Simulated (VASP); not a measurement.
# A VASP study of MnAlGe (PBEsol): structure first, properties next, part 5 of 10

Aim: relax MnAlGe, then compute properties on the relaxed cell. The start is a cell from a database of measured crystal structures.

VASP 6.6.1, plane waves and PAW; the level of theory is named at each step.

Still holding for the runs below: The magnetic order is the lowest of the few collinear ones that converged above; longer or canted patterns were not tried. The k-mesh is coarse for a metal.

So far, moment of the cell, from the last line of the log (μB): step 2 (magnetic order: ferromagnetic) 3.45; step 8 (full relaxation (PBEsol)) 3.57; step 9 (second relaxation) 3.56. The relaxed cell has a = 3.840, c = 5.830 Å (conventional setting).

## Step 10: Single point with fields (PBEsol)

Level of this step: PBEsol, spin-polarised from a ferromagnetic start; plane waves and PAW (Mn_pv, Al, Ge_d) (VASP).

The relaxed cell gets a fresh self-consistent run, on a basis set for its own volume, to fix the density and to check the remaining stress.

INCAR reads:

```
SYSTEM = MnAlGe
PREC = Accurate
ENCUT = 410
EDIFF = 1E-06
NELM = 100
ISMEAR = 1
SIGMA = 0.2
LREAL = .FALSE.
ALGO = Normal
GGA = PS
NBANDS = 42
ISPIN = 2
MAGMOM = 1.78 1.78 -0.02 -0.02 -0.06 -0.06
LASPH = .TRUE.
LMAXMIX = 4
LORBIT = 11
LWAVE = .FALSE.
LCHARG = .TRUE.
ISIF = 2
LELF = .TRUE.
LVHAR = .TRUE.
```

POSCAR reads:

```
MnAlGe
1.0
    3.8396184881      0.0000000000      0.0000000000
    0.0000000000      3.8396184881      0.0000000000
    0.0000000000      0.0000000000      5.8301322117
Mn Al Ge
2 2 2
Direct
    0.0000000000      0.0000000000      0.0000000000
    0.5000000000      0.5000000000      0.0000000000
    0.5000000000      0.0000000000      0.7058810200
    0.0000000000      0.5000000000      0.2941189800
    0.5000000000      0.0000000000      0.2738525020
    0.0000000000      0.5000000000      0.7261474980
```

KPOINTS reads:

```
Automatic mesh
0
Gamma
6 6 4
0 0 0
```

The projector-augmented-wave data sets are Mn_pv, Al and Ge_d (PBE family, release 64).

Launch:

```console
> mpirun -np 8 vasp_std
```

Output:

```text
[banner, memory and clock lines left out]
running    8 mpi-ranks, on    1 nodes
 distrk:  each k-point on    8 cores,    1 groups
 distr:  one band on    1 cores,    8 groups

 POSCAR found type information on POSCAR MnAlGe
 POSCAR found :  3 types and       6 ions
 [... a notice as in an earlier step ...]

 [... a notice as in an earlier step ...]

 LDA part: xc-table for (Slater+PW92), standard interpolation
|                                                                             |
|           W    W    AA    RRRRR   N    N  II  N    N   GGGG   !!!           |
|           W    W   A  A   R    R  NN   N  II  NN   N  G    G  !!!           |
|           W    W  A    A  R    R  N N  N  II  N N  N  G       !!!           |
|           W WW W  AAAAAA  RRRRR   N  N N  II  N  N N  G  GGG   !            |
|           WW  WW  A    A  R   R   N   NN  II  N   NN  G    G                |
|           W    W  A    A  R    R  N    N  II  N    N   GGGG   !!!           |
|                                                                             |
|     The number of bands has been changed from the values supplied in        |
|     The orbitals not found in the WAVECAR file will be initialized with     |
|     random numbers, which is usually adequate. For correlated               |
|     calculations, however, you should redo the groundstate calculation.     |
|     I found NBANDS = 42. Now, NBANDS = 48.                                  |
|                                                                             |

 POSCAR, INCAR and KPOINTS ok, starting setup
 FFT: planning ... GRIDC
 FFT: planning ... GRID_SOFT
 FFT: planning ... GRID
 WAVECAR not read
 entering main loop
       N       E                     dE             d eps       ncg     rms          rms(c)
DAV:   1     0.582734489422E+03    0.58273E+03   -0.24685E+04  8016   0.244E+03
DAV:   2     0.475823457841E+02   -0.53515E+03   -0.49883E+03  5760   0.651E+02
DAV:   3    -0.383989378219E+02   -0.85981E+02   -0.83643E+02  6264   0.166E+02
DAV:   4    -0.422597641766E+02   -0.38608E+01   -0.38518E+01  6680   0.387E+01
DAV:   5    -0.423574187787E+02   -0.97655E-01   -0.97648E-01  6448   0.686E+00    0.213E+01
DAV:   6    -0.477352295475E+02   -0.53778E+01   -0.40681E+01  6280   0.462E+01    0.314E+01
DAV:   7    -0.388900134463E+02    0.88452E+01   -0.46881E+01  6480   0.381E+01    0.675E+00
DAV:   8    -0.388750111925E+02    0.15002E-01   -0.98584E-01  6896   0.521E+00    0.320E+00
DAV:   9    -0.388464258342E+02    0.28585E-01   -0.87882E-02  6648   0.186E+00    0.142E+00
DAV:  10    -0.388412101850E+02    0.52156E-02   -0.15123E-02  7104   0.625E-01    0.428E-01
DAV:  11    -0.388393933799E+02    0.18168E-02   -0.35656E-03  6528   0.314E-01    0.171E-01
DAV:  12    -0.388394540670E+02   -0.60687E-04   -0.81890E-04  7056   0.126E-01    0.922E-02
DAV:  13    -0.388394683546E+02   -0.14288E-04   -0.35853E-05  6776   0.322E-02    0.398E-02
DAV:  14    -0.388394695925E+02   -0.12379E-05   -0.98073E-06  5848   0.190E-02    0.144E-02
DAV:  15    -0.388394698880E+02   -0.29556E-06   -0.35062E-06  5232   0.978E-03
   1 F= -.38839470E+02 E0= -.38838856E+02  d E =-.184172E-02  mag=     3.5604
```

Run time: 25 s. Hardware: 8 MPI ranks of Intel Xeon Platinum 8488C (Sapphire Rapids), shared host; peak memory 1.1 GiB.

OUTCAR, selected parts (step 10):

```text
   k-points           NKPTS =     30   k-points in BZ     NKDIM =     30   number of bands    NBANDS=     48

   NELECT =      60.0000    total number of electrons

 E-fermi :   8.8581

 spin component 1
 k-point     1 :       0.0000    0.0000    0.0000
  band No.  band energies     occupation
    ...
     27       7.0708      1.00000
     28       7.3282      1.00000
     29       7.5030      1.00000
     30       7.5030      1.00000
     31       8.0803      1.00000
     32       9.3528     -0.00130
     33       9.9117     -0.00000
     34      11.7089     -0.00000
     35      11.7089     -0.00000
     36      12.0614     -0.00000
    ...

 k-point     2 :       0.1667    0.0000    0.0000
  band No.  band energies     occupation
    ...
     27       7.1136      1.00000
     28       7.3594      1.00000
     29       7.4390      1.00000
     30       7.9071      1.00000
     31       8.3021      1.00030
     32       9.1711     -0.02470
     33       9.5254     -0.00001
     34      11.2476     -0.00000
     35      11.3923     -0.00000
     36      11.7143     -0.00000
    ...

  Total       -0.0295498     -0.0295498     -0.0237068      0.0000000      0.0000000      0.0000000
  in kB       -0.5508202     -0.5508202     -0.4419051      0.0000000      0.0000000      0.0000000
  external PRESSURE =      -0.5145152 kB  Pullay stress =       0.0000000 kB

 POSITION                                       TOTAL-FORCE (eV/Angst)
 -----------------------------------------------------------------------------------
      0.00000      0.00000      0.00000         0.000000     -0.000000     -0.000000
      1.91981      1.91981      0.00000        -0.000000     -0.000000     -0.000000
      1.91981      0.00000      4.11538         0.000000      0.000000     -0.001322
      0.00000      1.91981      1.71475         0.000000     -0.000000      0.001322
      1.91981      0.00000      1.59660         0.000000     -0.000000     -0.004376
      0.00000      1.91981      4.23354         0.000000     -0.000000      0.004376
 -----------------------------------------------------------------------------------
    total drift:                                0.000000      0.000000      0.000000

  FREE ENERGIE OF THE ION-ELECTRON SYSTEM (eV)
  ---------------------------------------------------
  free  energy   TOTEN  =       -38.8394698880 eV

  energy  without entropy=      -38.8376281717  energy(sigma->0) =      -38.83885598

 magnetization (x)
# of ion       s       p       d       tot
------------------------------------------
    1        0.010   0.022   1.772   1.805
    2        0.010   0.022   1.772   1.805
    3       -0.011  -0.006   0.000  -0.017
    4       -0.011  -0.006   0.000  -0.017
    5       -0.007  -0.056   0.008  -0.054
    6       -0.007  -0.056   0.008  -0.054
--------------------------------------------------
tot         -0.015  -0.079   3.561   3.468

[... 5 parts as in an earlier step ...]

[... 16 further parts left out ...]
```

With spin, VASP writes an ELF for each channel.

Numbers from this step:

```
SCF cycles                                        : 15
bands                                             : 48
pressure                                          : -0.05145 GPa
moment of the cell, from the last line of the log : 3.560 μB
```

Valence electrons inside each PAW sphere by angular momentum. Sphere charges, by row:

| atom | s (e) | p (e) | d (e) | tot (e) |
| --- | --- | --- | --- | --- |
| Mn1 | 0.322 | 6.34 | 5.245 | 11.91 |
| Mn2 | 0.322 | 6.34 | 5.245 | 11.91 |
| Al3 | 0.413 | 0.377 | 0 | 0.79 |
| Al4 | 0.413 | 0.377 | 0 | 0.79 |
| Ge5 | 1.108 | 1.344 | 10.07 | 12.52 |
| Ge6 | 1.108 | 1.344 | 10.07 | 12.52 |

Spin density in the ac plane at fractional y = 0.000, with atoms of Mn and Al and Ge within 0.2 Å of it.

Ten even steps from '0' (0.0 e/Å³) to '9' (2.7 e/Å³), each cell a mean:
```
75200000000136
22100000000012
00000000000000
00000000000000
00000000000000
00000000000000
00000000000000
00000000000000
00000000000000
00000000000000
00000000000000
00000000000000
00000000000000
00000000000000
00000000000000
00000000000000
00000000000000
00000000000000
11000000000011
65200000000035
97300000000148
```
Columns run along a (3.8 Å), rows up along c (5.8 Å). Atoms in or near the plane, at fractional coordinates: Mn at (0.00, 0.00), Al at (0.50, 0.71), Ge at (0.50, 0.27).

Electrostatic potential energy in the ac plane at fractional y = 0.000, with atoms of Mn and Al and Ge within 0.2 Å of it. With pseudopotentials it is smooth inside the atoms' cores, unlike the true potential.

Values in eV, 21 rows by 14 columns, each cell a mean:
```
-52 -47 -33 -15  -2   0   1   1   1   0  -4 -20 -38 -48
-41 -36 -24  -8  -2  -1  -2  -2  -2  -1  -3 -12 -29 -38
-22 -18  -9  -3  -4  -6  -9 -10  -8  -5  -3  -4 -12 -19
 -4  -3  -2  -3  -7 -17 -30 -35 -27 -13  -6  -3  -2  -4
  0   0  -1  -4 -13 -38 -60 -64 -56 -29 -10  -3   0   0
  2   1  -1  -6 -20 -54 -67 -67 -67 -42 -14  -4   0   2
  2   2  -1  -5 -19 -52 -67 -67 -67 -40 -13  -4   0   2
  2   2   0  -4 -11 -30 -51 -58 -47 -22  -8  -2   1   2
  3   2   1  -1  -5 -12 -21 -25 -19 -10  -4   0   2   2
  3   3   2   1  -1  -4  -6  -7  -6  -3  -1   1   2   3
  3   3   2   1   0  -2  -3  -4  -3  -1   0   2   3   3
  3   3   2   1  -1  -6 -11 -13 -10  -4  -1   1   2   3
  3   2   1  -1  -8 -23 -33 -36 -31 -18  -5   0   2   2
  2   2   0  -4 -19 -38 -49 -52 -47 -32 -13  -2   1   2
  2   2   0  -6 -26 -47 -58 -61 -56 -40 -20  -3   0   2
  1   1  -1  -6 -25 -46 -57 -60 -55 -39 -19  -4   0   1
 -2  -2  -2  -4 -17 -35 -46 -50 -44 -30 -12  -3  -2  -2
-16 -12  -6  -4  -7 -19 -28 -32 -27 -15  -5  -4  -8 -14
-35 -31 -19  -6  -3  -5  -8 -10  -7  -4  -3  -9 -24 -32
-50 -45 -31 -13  -3  -1   0   0   0  -1  -4 -19 -37 -47
-55 -50 -36 -17  -3   0   1   2   1   0  -5 -23 -41 -52
```
Columns run along a (3.8 Å; values clipped at the 3rd and 97th percentile), rows up along c (5.8 Å). Atoms in or near the plane, at fractional coordinates: Mn at (0.00, 0.00), Al at (0.50, 0.71), Ge at (0.50, 0.27).

Valence density in the ac plane at fractional y = 0.000, with atoms of Mn and Al and Ge within 0.2 Å of it. It is the smooth field of the valence electrons, not physical close to the nuclei.

Ten steps, logarithmic in the rise over the least value, from '_' (0 e/Å³) to '@' (17 e/Å³), each cell a mean:
```
@@%%**--::..........::==##%%
####==::::..........::--++##
==--::::::..........::::--==
::::::::..............::::::
............____............
............______..........
..........________..........
____....................____
______..................____
______......::::::....______
______....::::::::::....____
______....::------::....____
____....::==++**++--::....__
__....::--**%%%%##++::......
......::==##@@@@@@**--::....
......::==##@@@@@@**--::....
::::::::--**##%%##++--::::::
----::::::--++++==--::::::--
****==::::::::::::::::::==**
@@%%**--::........::::--##%%
@@@@**--::..........::==##@@
```
Columns run along a (3.8 Å), rows up along c (5.8 Å). Atoms in or near the plane, at fractional coordinates: Mn at (0.00, 0.00), Al at (0.50, 0.71), Ge at (0.50, 0.27).

In this run the pressure is -0.05 GPa, small enough to go on.

[end of part 5 of 10]

[Lines on the potential files, build, host, timing and source positions are cut from VASP's logs without a mark.]

[Logs are printed without paths, hosts, clocks, repeated set-up lines and the standing remarks that a program may print on its own settings, such as how far it seeks lower states.]

[Hosts, paths, dates, database ids (printed as entryN), source tags and the programs' standing remarks are cut or masked in the printed files.]

[A measured line is paired with the nearest computed mode of its activity, which favours agreement.]

[In band tables of VASP the shares of atoms and orbitals are scaled to a sum of 1 inside the atoms' spheres.]
